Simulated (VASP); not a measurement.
VASP runs on NbN (space group Fm-3m) share one base input (PBE GGA, plane waves, VASP's PBE PAW potentials (set 64)) and change the settings named in each case.

POSCAR:
```
NbN
4.4226380
  0.0000000000   0.5000000000   0.5000000000
  0.5000000000   0.0000000000   0.5000000000
  0.5000000000   0.5000000000   0.0000000000
Nb N
1 1
Direct
  0.5000000000   0.5000000000   0.5000000000
  0.0000000000   0.0000000000   0.0000000000
```

KPOINTS:
```
Automatic mesh
0
Gamma
17 17 17
0 0 0
```

INCAR:
```
# general
SYSTEM   =  NbN
PREC     =  Accurate
ENCUT    =  400
LREAL    =  .False.
LASPH    =  .True.

# electronic loop
EDIFF    =  1E-6
NELM     =  100
ALGO     =  Normal
LMAXMIX  =  4

# smearing
ISMEAR   =  -1
SIGMA    =  0.1

# functional
GGA      =  PE

# ions
ISIF     =  2

# output
LWAVE    =  .False.
LCHARG   =  .False.
```

POTCAR, in this order: Nb_sv N (PBE.64 set). Program: vasp_std.

| change | E(σ→0) (eV/atom) | pressure (GPa) | −TS (eV) |
|---|---|---|---|
| base run | -10.2689 | -4.22 | -0.0313 |
| GGA removed, POTCAR Nb_sv N (LDA.64 set) | (withheld) | (withheld) | (withheld) |
| GGA_COMPAT = .FALSE., LNONCOLLINEAR = .TRUE., LSORBIT = .TRUE., MAGMOM = 0.0 0.0 0.0 0.0 0.0 0.0, program vasp_ncl | -10.3104 | -4.24 | -0.0312 |
| KPOINTS 1×1×1 Γ-centred mesh | (withheld) | (withheld) | (withheld) |
| LDAU = .TRUE., LDAUJ = 0 0, LDAUL = 2 -1, LDAUTYPE = 2, LDAUU = 6.0 0 | -7.6891 | 9.40 | -0.0282 |

**Question.** Some entries are withheld; supply them.

**Answer.** 
- GGA removed, POTCAR Nb_sv N (LDA.64 set), E(σ→0) (eV/atom): -11.4005
- GGA removed, POTCAR Nb_sv N (LDA.64 set), pressure (GPa): -17.89
- GGA removed, POTCAR Nb_sv N (LDA.64 set), −TS (eV): -0.0313
- KPOINTS 1×1×1 Γ-centred mesh, E(σ→0) (eV/atom): -1.4273
- KPOINTS 1×1×1 Γ-centred mesh, pressure (GPa): 104.58
- KPOINTS 1×1×1 Γ-centred mesh, −TS (eV): -0.7222

Energies of different potentials or functionals have different zeros.  At this cut-off the pressure may carry a Pulay error.

The structure comes from a computed database's NbN entry; how it stands against other phases isn't given here. The cell was not relaxed at this level, its lattice was scaled by up to 2.5 %. VASP warned that the highest band is occupied, so more bands are needed.
